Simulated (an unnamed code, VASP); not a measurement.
## WS2 (2H-WS2 bilayer, 2H (AA')): VASP beside the unnamed code

Aim: how closely do two programs agree when they are given the same cell, functional and k mesh? The cell is taken from a series of runs on this material, whose earlier steps may have relaxed, scaled, displaced or heated it; both programs get it as it stands.

Calculated with the unnamed code; plane waves, with VASP 6.6.1 beside it; PBE with D3(BJ).

## (1) Set-up

The cell holds 6 atoms: 4 S and 2 W. Cell: a = 3.157 Å, b = 3.157 Å, c = 27.234 Å, α = 90.0°, β = 90.0°, γ = 120.0°. Vacuum lies along c.

## (2) the unnamed code: single point, PBE with D3(BJ)

The unnamed code runs on its default PAW (the set named soft_2) files.

With cell and atoms fixed, the geometry can't cause a difference; cores, projectors, grids and the points listed under the comparison can.

The input, input.yaml:

```yaml
crystal:
  lattice:
    - [3.1567944301, 0.0, 0.0]
    - [-1.5783972151, 2.733864171, 0.0]
    - [0.0, 0.0, 27.2343582504]
  atoms:
    - { symbol: S, position: [0.3333333333, 0.6666666667, 0.3304649192] }
    - { symbol: W, position: [0.0, 0.0, 0.3883523795] }
    - { symbol: S, position: [0.3333333333, 0.6666666667, 0.4461693152] }
    - { symbol: S, position: [0.0, 0.0, 0.5538306848] }
    - { symbol: W, position: [0.3333333333, 0.6666666667, 0.6116476205] }
    - { symbol: S, position: [0.0, 0.0, 0.6695350808] }
kpoints:
  mp_grid: { grid: [18, 18, 1] }
  band_path:
    path: [[0, 0, 0], [0.5, 0, 0], [0.33333333, 0.33333333, 0], [0, 0, 0]]
    npoints: 16
hamiltonian:
  xc: pbe
  dispersion: d3bj
scf:
  occupations: { method: fermi_dirac, width: 0.02585 }
  convergence: { dr2_threshold: 1.0e-10 }
efield:
  axis: 3
  dipole_correction: true
  ramp_position: 0.97
  ramp_width: 0.06
  amplitude: 0
output:
  dos: { projected: true, e_range: [-6, 5] }
  write_potential: true
  write_density: true
  volumetric_format: npy
  elf: true
```

Command:

```
dft run input.yaml --threads 2 --pin off --max-ram 4096MiB --backend cpu --events-out ev --progress --plain --runs-dir out
```

Numbers of over 12 decimals in the logs are rounded to 6 here.

What it wrote:

```text
Engine: dft, x86_64-unknown-linux-gnu
Pseudopotentials: kind: paw
Pseudopotential: S, paw, valence charge 6, recommended cutoff 420 eV (normal), S.paw
Pseudopotential: W, paw, valence charge 14, recommended cutoff 420 eV (normal), W.paw
Functional definition: PBE
  parameter kappa = 0.804
  parameter beta = 0.066725
  exchange = pbe_x(kappa = kappa, mu = beta*pi^2/3)
  correlation = pbe_c(beta = beta)
Crystal: 6 atoms, lattice volume = 235.039 Å³
Basis set: ecut = 420 eV, 4531 PW (Γ)
Bands: 32, of which v1, the nominal top of the filled ones, is band 26 counted from 1 (25 counted from 0)
Symmetry: 6 space group operations
k-points: 37 of 324 (time reversal used)
Non-local potential: S, projectors of the file, l = 0: 2, l = 1: 2, l = 2: 2
Non-local potential: W, projectors of the file, l = 0: 3, l = 1: 2, l = 2: 2, l = 3: 1
PAW form: soft (Blöchl's): semilocal exchange-correlation on the pseudo side does not see the compensation charge
PAW one-centre angular grid: S, 110 points (default); XC on 64 Gauss nodes
PAW one-centre angular grid: W, 590 points (default); XC on 64 Gauss nodes
Initial density: superposition of atomic densities (neutral atoms: chi_scale 0, normalization atom), corrected by the library's trained network
Initial wavefunctions: pseudopotential atomic-orbital guess
Functional: x = pbe(κ = 0.804, μ = 0.219515), c = pbe(β = 0.066725)
SCF iter   1: F=—  HF=-24384.997610 eV  |F-HF|=—  |Δ(HF+E_count)|=         —  Δρ=3.72e-3  dr2=4.15e-2  ethr=1.77e-3  p=0.000 e·Å  D=1.59e-13 V/Å  ΔV_dip=-0.00 eV  dr2_dipole=1.51e-8  V_vac-E_F(+/−)=4.77/4.77 eV  ⟨swp⟩=8.9  Hψ=6451  notcnv=0
efield: sawtooth ramp at fractional position 0.9700 (set: `efield.ramp_position`, or a place that a band, a saddle search or an elastic batch's reference lends), width 0.0600; the density the first Hamiltonian is built on has a dipole p = 0.000 e·Å; the dipole correction subtracts the counter field D = 1.59e-13 V/Å, which shifts the + side's vacuum level by -0.00 eV against the − side's; the planar-averaged density in the ramp window peaks in size at 1.6e-5 e/Å³
preconditioner: auto → Resta (q_TF=auto, 2.122 Å⁻¹)  ε∞=4.0  [insulator: Δε(μ)=1.335 eV  Ē_g=8.404 eV  σ=0.026 eV  W_gap=1.00  n_scr=18 (ndim 8)  ℏωp=14.5 eV  f_vac=0.538  D(μ)=0.00/eV (n_scr^D=0)  ε∞_Penn≈4.0  vacuum switching on, ρ_ref=5.1e-3 e/Å³]
SCF iter   2: F=—  HF=-24385.002059 eV  |F-HF|=—  |Δ(HF+E_count)|=   4.45e-3  Δρ=2.05e-3  dr2=1.34e-2  ethr=7.97e-5  p=-0.000 e·Å  D=-1.73e-5 V/Å  ΔV_dip=0.00 eV  dr2_dipole=4.21e-8  V_vac-E_F(+/−)=4.75/4.75 eV  ⟨swp⟩=3.4  Hψ=2444  notcnv=0  defer=46
SCF iter   3: F=—  HF=-24385.003846 eV  |F-HF|=—  |Δ(HF+E_count)|=   1.79e-3  Δρ=1.26e-3  dr2=1.72e-3  ethr=2.57e-5  p=0.000 e·Å  D=6.23e-6 V/Å  ΔV_dip=-0.00 eV  dr2_dipole=2.11e-9  V_vac-E_F(+/−)=4.69/4.69 eV  ⟨swp⟩=2.1  Hψ=1683  notcnv=0  defer=46
SCF iter   4: F=—  HF=-24385.006212 eV  |F-HF|=—  |Δ(HF+E_count)|=   2.37e-3  Δρ=4.20e-4  dr2=8.70e-4  ethr=3.32e-6  p=-0.000 e·Å  D=-8.25e-6 V/Å  ΔV_dip=0.00 eV  dr2_dipole=8.89e-9  V_vac-E_F(+/−)=4.66/4.66 eV  ⟨swp⟩=2.3  Hψ=2020  notcnv=0  defer=46
SCF iter   5: F=—  HF=-24385.006252 eV  |F-HF|=—  |Δ(HF+E_count)|=   3.99e-5  Δρ=8.88e-5  dr2=2.72e-5  ethr=1.67e-6  p=0.000 e·Å  D=2.14e-6 V/Å  ΔV_dip=-0.00 eV  dr2_dipole=4.48e-10  V_vac-E_F(+/−)=4.63/4.63 eV  ⟨swp⟩=2.0  Hψ=1508  notcnv=0  defer=46
SCF iter   6: F=—  HF=-24385.006259 eV  |F-HF|=—  |Δ(HF+E_count)|=   7.14e-6  Δρ=2.69e-5  dr2=8.14e-6  ethr=5.22e-8  p=-0.000 e·Å  D=-4.53e-6 V/Å  ΔV_dip=0.00 eV  dr2_dipole=2.50e-9  V_vac-E_F(+/−)=4.62/4.62 eV  ⟨swp⟩=2.7  Hψ=2309  notcnv=0  defer=46
SCF iter   7: F=—  HF=-24385.006256 eV  |F-HF|=—  |Δ(HF+E_count)|=   3.19e-6  Δρ=9.89e-6  dr2=4.51e-7  ethr=1.57e-8  p=0.000 e·Å  D=8.62e-6 V/Å  ΔV_dip=-0.00 eV  dr2_dipole=7.64e-9  V_vac-E_F(+/−)=4.61/4.61 eV  ⟨swp⟩=2.2  Hψ=1526  notcnv=0  defer=46
SCF iter   8: F=—  HF=-24385.006256 eV  |F-HF|=—  |Δ(HF+E_count)|=   4.68e-9  Δρ=3.71e-6  dr2=2.20e-7  ethr=8.67e-10  p=-0.000 e·Å  D=-2.73e-5 V/Å  ΔV_dip=0.00 eV  dr2_dipole=8.68e-8  V_vac-E_F(+/−)=4.61/4.61 eV  ⟨swp⟩=2.4  Hψ=1973  notcnv=0  defer=46
SCF iter   9: F=—  HF=-24385.006255 eV  |F-HF|=—  |Δ(HF+E_count)|=   2.74e-8  Δρ=1.47e-6  dr2=1.75e-8  ethr=4.24e-10  p=0.000 e·Å  D=5.48e-6 V/Å  ΔV_dip=-0.00 eV  dr2_dipole=3.67e-9  V_vac-E_F(+/−)=4.61/4.61 eV  ⟨swp⟩=2.0  Hψ=1539  notcnv=0  defer=46
SCF iter  10: F=—  HF=-24385.006255 eV  |F-HF|=—  |Δ(HF+E_count)|=   1.24e-9  Δρ=3.00e-7  dr2=2.59e-10  ethr=3.37e-11  p=-0.000 e·Å  D=-1.33e-7 V/Å  ΔV_dip=0.00 eV  dr2_dipole=4.53e-12  V_vac-E_F(+/−)=4.61/4.61 eV  ⟨swp⟩=2.4  Hψ=1898  notcnv=0  defer=46
SCF iter  11: F=—  HF=-24385.006255 eV  |F-HF|=—  |Δ(HF+E_count)|=  2.73e-10  Δρ=1.63e-7  dr2=1.38e-10  ethr=1.00e-12  p=0.000 e·Å  D=2.13e-7 V/Å  ΔV_dip=-0.00 eV  dr2_dipole=4.70e-12  V_vac-E_F(+/−)=4.61/4.61 eV  ⟨swp⟩=9.1  Hψ=3830  notcnv=0
SCF iter  12: F=-24385.006255 eV  HF=-24385.006255 eV  |F-HF|=0.00e0  |Δ(HF+E_count)|=  3.64e-12  Δρ=8.13e-8  dr2=2.93e-11  ethr=1.00e-12  p=0.000 e·Å  D=6.58e-9 V/Å  ΔV_dip=-0.00 eV  dr2_dipole=1.83e-14  V_vac-E_F(+/−)=4.61/4.61 eV  ⟨swp⟩=2.4  Hψ=2315  notcnv=0
SCF 1 converged in 12 iterations: F = -24385.006255 eV  dr2 = 2.93e-11
  greatest PAW one-centre occupation: 1.000 electrons in one spin orbital (limit 2), on the W atom at site 4 (counted from 0), in its partial waves of l = 0
NSCF: frozen V_eff on 49 k-points
efield: sawtooth ramp at fractional position 0.9700 (kept from the solve that this one continues, or follows in the run), width 0.0600; the density the first Hamiltonian is built on has a dipole p = 0.000 e·Å; the dipole correction subtracts the counter field D = 6.58e-9 V/Å, which shifts the + side's vacuum level by -0.00 eV against the − side's; the planar-averaged density in the ramp window peaks in size at 4.4e-7 e/Å³
WARN: The output density's exchange-correlation potential varies sharply where the density is thin. Do not read a vacuum level from v_tot or v_xc, or from such a field of the output density. On a cell that repeats whose density bears no net charge and no dipole along the vacuum's axis use v_es (v_loc + v_h of the components); under efield.dipole_correction with no amplitude use v_es + v_field, which holds any externa [...]
SCF converged after 12 iterations
Free energy (F): -24385.006255 eV
Harris-Foulkes:  -24385.006255 eV  (|F-HF|=0.00e0)
Internal energy: -24385.006255 eV  (E = F + TS)
E sigma→0 (E₀):  -24385.006255 eV
Fermi energy:    2.990034 eV
Dipole field:    D = -0.000000 V/Å  (p = -0.000000 e·Å, saw-weighted, corrected)
Work function:   Φ+ = 4.6114 eV   Φ− = 4.6114 eV
Levels:          The Fermi level and band energies are counted from a zero that moves with the ramp; work functions are not
--- Per-component energies (eV) ---
  E_band       = -849.624911
  E_kinetic    = 1333.568104
  E_local      = -47278.156030  (includes V_loc(G=0)·N_el)
  E_nonlocal   = 114.698923
  E_hartree    = 23040.548991
  E_xc         = -924.722972
  E_vxc        = -830.611517  (∫ρ·V_xc dr)
  E_paw        = -19526.293161  (= ΣΔE_a)
  E_vpaw       = -270.222138  (= ΣTr[D̂ρ^β])
  E_aug_tail   = -0.000125  (compensation charges beyond the density's cutoff)
  E_efield     = 0.000000  (sawtooth field / dipole correction)
  E_vefield    = 0.000000  (∫n·V_field dr)
  E_ewald      = 18857.569066
  E_disp       = -2.219051  (pairwise vdW)
  E_smearing   = -0.000000  (= −TS)
  E_closure    = 0.000000  (closes the sum)
  Σ components = -24385.006255   (vs F -24385.006255, Δ=0.00e0)
--- Band table (eV; the first three rows and the last of 37) ---
  k-point 0: bands = [... 22 lower, 0.3578, 0.3578, 1.5847, 2.3351, 4.8326, 4.8326, 4.8505, 4.8505, ... 2 higher]
  k-point 1: bands = [... 22 lower, 0.3843, 0.6131, 1.5789, 2.2623, 4.7918, 4.8044, 4.8379, 4.8527, ... 2 higher]
  k-point 2: bands = [... 22 lower, 0.3975, 0.7549, 1.5389, 2.0312, 4.5168, 4.6316, 4.7092, 4.7328, ... 2 higher]
  k-point 36: bands = [... 22 lower, -0.4845, -0.4845, 1.8412, 1.9616, 3.8411, 3.8411, 4.8331, 5.5093, ... 2 higher]
```

The job ended after 49 s (2 threads of Intel Xeon at 2.50GHz (Skylake/Cascade Lake), shared host; peak memory 0.64 GiB).

## (3) VASP: single point, PBE with D3(BJ)

The same cell, functional, mesh and smearing now go to VASP, with its own data sets.

Lines of VASP's logs that name or quote its potential files are left out.

The input, INCAR:

```
SYSTEM = WS2
PREC = Accurate
ENCUT = 520
EDIFF = 1E-06
NELM = 120
ISMEAR = -1
SIGMA = 0.02585
LREAL = .FALSE.
ALGO = Normal
GGA = PE
IVDW = 12
NBANDS = 24
LASPH = .TRUE.
LORBIT = 11
LWAVE = .FALSE.
LCHARG = .FALSE.
ISIF = 2
LDIPOL = .TRUE.
IDIPOL = 3
DIPOL = 0.5 0.5 0.5
LVHAR = .TRUE.
GGA_COMPAT = .FALSE.
EFERMI = MIDGAP
NELMDL = -8
KPAR = 2
```

The input, POSCAR:

```
WS2
1.0
    3.1567944301      0.0000000000      0.0000000000
   -1.5783972151      2.7338641710      0.0000000000
    0.0000000000      0.0000000000     27.2343582504
S W
4 2
Direct
    0.3333333333      0.6666666666      0.3304649192
    0.3333333333      0.6666666666      0.4461693152
    0.9999999999      1.0000000000      0.5538306848
    0.9999999999      1.0000000000      0.6695350808
    0.9999999999      1.0000000000      0.3883523795
    0.3333333333      0.6666666666      0.6116476205
```

The input, KPOINTS:

```
Automatic mesh
0
Gamma
18 18 1
0 0 0
```

PAW data sets: S and W (PBE family, release 64).

Command:

```
mpirun -np 2 vasp_std
```

What it wrote:

```text
[banner, memory and clock lines left out]
running    2 mpi-ranks, on    1 nodes
 distrk:  each k-point on    1 cores,    2 groups
 distr:  one band on    1 cores,    1 groups

 POSCAR found type information on POSCAR S W
 POSCAR found :  2 types and       6 ions
 LDA part: xc-table for (Slater+PW92), standard interpolation
 POSCAR, INCAR and KPOINTS ok, starting setup
 FFT: planning ... GRIDC
 FFT: planning ... GRID_SOFT
 FFT: planning ... GRID
 WAVECAR not read
 entering main loop
       N       E                     dE             d eps       ncg     rms          rms(c)
DAV:   1     0.263432006121E+03    0.26343E+03   -0.13920E+04  1776   0.119E+03
DAV:   2    -0.205110478067E+02   -0.28394E+03   -0.27698E+03  2672   0.249E+02
DAV:   3    -0.494377794662E+02   -0.28927E+02   -0.28705E+02  2320   0.862E+01
DAV:   4    -0.502030971624E+02   -0.76532E+00   -0.76259E+00  2536   0.162E+01
DAV:   5    -0.502258061933E+02   -0.22709E-01   -0.22702E-01  2384   0.268E+00
DAV:   6    -0.502267844435E+02   -0.97825E-03   -0.97804E-03  2640   0.536E-01
DAV:   7    -0.502268212325E+02   -0.36789E-04   -0.36788E-04  2472   0.965E-02
DAV:   8    -0.502268229723E+02   -0.17398E-05   -0.17397E-05  2176   0.178E-02    0.396E+01
DAV:   9    -0.478039904746E+02    0.24228E+01   -0.11393E+01  2576   0.167E+01    0.180E+01
DAV:  10    -0.475238938142E+02    0.28010E+00   -0.37478E+00  2336   0.110E+01    0.883E+00
DAV:  11    -0.473775077470E+02    0.14639E+00   -0.50126E-01  2424   0.452E+00    0.132E+00
DAV:  12    -0.473719131381E+02    0.55946E-02   -0.83087E-02  2480   0.155E+00    0.547E-01
DAV:  13    -0.473694151674E+02    0.24980E-02   -0.17895E-02  2464   0.786E-01    0.387E-01
DAV:  14    -0.473691862309E+02    0.22894E-03   -0.24500E-03  2536   0.304E-01    0.103E-01
DAV:  15    -0.473690052190E+02    0.18101E-03   -0.61990E-04  2400   0.146E-01    0.832E-02
DAV:  16    -0.473689992468E+02    0.59722E-05   -0.59102E-05  2504   0.419E-02    0.431E-02
DAV:  17    -0.473690982181E+02   -0.98971E-04   -0.11007E-04  2136   0.441E-02    0.251E-02
DAV:  18    -0.473691141188E+02   -0.15901E-04   -0.86269E-06  2616   0.177E-02    0.231E-02
DAV:  19    -0.473691605861E+02   -0.46467E-04   -0.23109E-06  1544   0.903E-03    0.904E-03
DAV:  20    -0.473692824534E+02   -0.12187E-03   -0.28626E-05  2056   0.174E-02    0.149E-02
DAV:  21    -0.473692898169E+02   -0.73635E-05   -0.12806E-06  1760   0.542E-03    0.119E-02
DAV:  22    -0.473693092555E+02   -0.19439E-04   -0.13225E-06  1512   0.554E-03    0.327E-03
DAV:  23    -0.473693158622E+02   -0.66066E-05   -0.50820E-07  1520   0.348E-03    0.704E-03
DAV:  24    -0.473693166013E+02   -0.73914E-06   -0.42535E-08  1136   0.130E-03
   1 F= -.49588086E+02 E0= -.49588086E+02  d E =-.115991E-12
```

OUTCAR, selected parts (step 3):

```text
ion  position               nearest neighbor table
   1  0.333  0.667  0.330-   5 2.41   5 2.41   5 2.41
   2  0.333  0.667  0.446-   5 2.41   5 2.41   5 2.41
   3  1.000  0.000  0.554-   6 2.41   6 2.41   6 2.41
   4  1.000  0.000  0.670-   6 2.41   6 2.41   6 2.41
   5  1.000  0.000  0.388-   2 2.41   2 2.41   2 2.41   1 2.41   1 2.41   1 2.41
   6  0.333  0.667  0.612-   3 2.41   3 2.41   3 2.41   4 2.41   4 2.41   4 2.41

  LATTYP: Found a hexagonal cell.
 ALAT       =     3.1567944301
 C/A-ratio  =     8.6272194321

 Subroutine GETGRP returns: Found 12 space group operations
 (whereof  6 operations were pure point group operations)

The static configuration has the point symmetry C_3v.
 The point group associated with its full space group is D_3d.

 Found     37 irreducible k-points:

   k-points           NKPTS =     37   k-points in BZ     NKDIM =     37   number of bands    NBANDS=     24

   dimension x,y,z NGX =    24 NGY =   24 NGZ =  210
   dimension x,y,z NGXF=    48 NGYF=   48 NGZF=  420

   ENCUT  =  520.0 eV  38.22 Ry    6.18 a.u.   5.87  5.87 50.64*2*pi/ulx,y,z

   NELECT =      36.0000    total number of electrons

 k-points in reciprocal lattice and weights: Automatic mesh
   0.00000000  0.00000000  0.00000000       0.003
   0.05555556 -0.00000000  0.00000000       0.019
   0.11111111 -0.00000000  0.00000000       0.019
   0.16666667 -0.00000000  0.00000000       0.019
   0.22222222 -0.00000000  0.00000000       0.019
   0.27777778  0.00000000  0.00000000       0.019
   0.33333333 -0.00000000  0.00000000       0.019
   0.38888889 -0.00000000  0.00000000       0.019
   0.44444444 -0.00000000  0.00000000       0.019
[...]
0.33333333  0.27777778  0.00000000       0.037
   0.33333333  0.33333333  0.00000000       0.006

 dipolmoment           0.000000      0.000000      0.000000 electrons x Angstroem

 average (electrostatic) potential at core
       1 -91.9638       2 -91.9838       3 -91.9838       4 -91.9638       5 -46.1916
       6 -46.1916

 E-fermi :   0.5892

 k-point     1 :       0.0000    0.0000    0.0000
  band No.  band energies     occupation
    ...
     14      -2.0740      2.00000
     15      -2.0409      2.00000
     16      -2.0409      2.00000
     17      -0.8379      2.00000
     18      -0.0960      2.00000
     19       2.4256      0.00000
     20       2.4257      0.00000
     21       2.4457      0.00000
     22       2.4457      0.00000
     23       2.5268      0.00000
    ...

 k-point     2 :       0.0556   -0.0000    0.0000
  band No.  band energies     occupation
    ...
     14      -2.1260      2.00000
     15      -2.0158      2.00000
     16      -1.7913      2.00000
     17      -0.8438      2.00000
     18      -0.1683      2.00000
     19       2.3871      0.00000
     20       2.3984      0.00000
     21       2.4292      0.00000
     22       2.4439      0.00000
     23       2.4752      0.00000
    ...

 k-point     3 :       0.1111   -0.0000    0.0000
  band No.  band energies     occupation
    ...
     14      -2.3514      2.00000
     15      -2.0056      2.00000
     16      -1.6530      2.00000
     17      -0.8842      2.00000
     18      -0.3978      2.00000
     19       2.1081      0.00000
     20       2.2211      0.00000
     21       2.3016      0.00000
     22       2.3221      0.00000
     23       2.4132      0.00000
    ...

 Edisp (eV)   -2.21877

  Total      -0.48725    -0.48725    -0.42051     0.00000     0.00000    -0.00000
  in kB      -3.32140    -3.32140    -2.86649     0.00000     0.00000    -0.00000
  external pressure =       -3.17 kB  Pullay stress =        0.00 kB

  energy-cutoff  :      520.00
  volume of cell :      235.04
      direct lattice vectors                 reciprocal lattice vectors
     3.156794430  0.000000000  0.000000000     0.316777041  0.182891310  0.000000000
    -1.578397215  2.733864171  0.000000000     0.000000000  0.365782620  0.000000000
     0.000000000  0.000000000 27.234358250     0.000000000  0.000000000  0.036718324

 POSITION                                       TOTAL-FORCE (eV/Angst)
 -----------------------------------------------------------------------------------
     -0.00000      1.82258      9.00000         0.000000     -0.000000      0.058978
     -0.00000      1.82258     12.15113         0.000000     -0.000000     -0.057592
      3.15679      0.00000     15.08322        -0.000000      0.000000      0.057592
      3.15679      0.00000     18.23436        -0.000000      0.000000     -0.058978
      3.15679      0.00000     10.57653        -0.000000     -0.000000     -0.002514
     -0.00000      1.82258     16.65783        -0.000000     -0.000000      0.002514
 -----------------------------------------------------------------------------------
    total drift:                                0.000000      0.000000     -0.000000

  FREE ENERGIE OF THE ION-ELECTRON SYSTEM (eV)
  ---------------------------------------------------
  free  energy   TOTEN  =       -49.5880857868 eV

  energy  without entropy=      -49.5880857868  energy(sigma->0) =      -49.58808579

 vacuum level on the upper side and lower side of the slab         5.175         5.175

 total charge
# of ion       s       p       d       tot
------------------------------------------
    1        1.359   2.362   0.000   3.721
    2        1.361   2.362   0.000   3.723
    3        1.361   2.362   0.000   3.723
    4        1.359   2.362   0.000   3.721
    5        0.567   0.716   4.254   5.537
    6        0.567   0.716   4.254   5.537
--------------------------------------------------
tot          6.574  10.880   8.508  25.962

[... 3 further parts left out ...]
```

This run has no spin polarisation, so a moment on W, if there is one, isn't seen. The data set W keeps the semicore shell frozen, which is cheaper and a little less accurate.

## (4) Side by side

Known differences besides the potentials themselves: the data sets hold 52 valence electrons in the unnamed code (on its default PAW (the set named soft_2) files) and 36 in VASP; the cutoff is 420 eV in the unnamed code and 520 eV in VASP. Total energies have different zeros and are not compared.

Compared:

| quantity | unnamed code | VASP | difference |
| --- | --- | --- | --- |
| gap on the k mesh (eV) | 1.352 | 1.370 | -0.018 |

A gap on the mesh is an upper bound, since the band edges may lie between its points; neither run holds spin-orbit coupling, which can move the band edges of a compound of W. Where the cell holds vacuum, a pressure given here is an average over it and none of the material.

## (5) What came out

```json
{"difference in gap on the k mesh (single point, PBE with D3(BJ))": "-0.018 eV"}
```

The difference in gap on the k mesh is -0.018 eV (single point, PBE with D3(BJ)), within the 0.08 eV picked in this series as the mark of a large difference. The data sets hold unlike numbers of valence electrons (52 in the unnamed code and 36 in VASP), so part of the differences may come from the potentials. How closely two codes agree says nothing of how well the functional describes the real material.

[Lines on the potential files, build, host, timing and source positions are cut from VASP's logs without a mark.]

[Logs are printed without paths, hosts, clocks, repeated set-up lines and the standing remarks that a program may print on its own settings, such as how far it seeks lower states.]

[Hosts, paths, dates, database ids (printed as entryN), source tags and the programs' standing remarks are cut or masked in the printed files.]

[VASP runs that did not converge can be left out without a line of their own.]
